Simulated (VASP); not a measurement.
```yaml
crystal:
  lattice:
    - [3.78949, 0.00000, 0.00000]
    - [-1.89475, 3.28180, 0.00000]
    - [0.00000, 0.00000, 30.46819]
  atoms:
    - { symbol: Si, position: [0.00000, 0.00000, 0.27583] }
    - { symbol: Si, position: [0.66667, 0.33333, 0.37298] }
    - { symbol: Si, position: [0.33333, 0.66667, 0.32266] }
    - { symbol: Si, position: [0.33333, 0.66667, 0.47516] }
    - { symbol: Si, position: [0.00000, 0.00000, 0.42357] }
    - { symbol: Si, position: [0.00000, 0.00000, 0.57643] }
    - { symbol: Si, position: [0.66667, 0.33333, 0.52484] }
    - { symbol: Si, position: [0.66667, 0.33333, 0.67734] }
    - { symbol: Si, position: [0.33333, 0.66667, 0.62702] }
    - { symbol: Si, position: [0.00000, 0.00000, 0.72417] }
    - { symbol: Co, position: [0.66667, 0.33333, 0.29720] }
    - { symbol: Co, position: [0.33333, 0.66667, 0.39899] }
    - { symbol: Co, position: [0.00000, 0.00000, 0.50000] }
    - { symbol: Co, position: [0.66667, 0.33333, 0.60101] }
    - { symbol: Co, position: [0.33333, 0.66667, 0.70280] }
```

Method: PBE GGA, VASP's PBE PAW potentials (set 64) (plane waves; VASP). Run with PREC = Normal, 400 eV cut-off, 8×8×1 Γ-centred mesh, first-order Methfessel-Paxton smearing of 0.10 eV, potentials Si Co.

Task: What does the run give for the energy per atom (σ→0), band gap (on the k-mesh) with the smallest direct gap where there is one?

Result: 
```json
{
 "band gap (on the k-mesh)": "none (metal, semimetal or under 0.01 eV)",
 "energy per atom (σ→0)": "-6.280 eV/atom"
}
```

The cell is a thin slab with vacuum, built from CoSi2 (fluorite): (111) face. The run is not spin-polarised, so no magnetic state was tried.
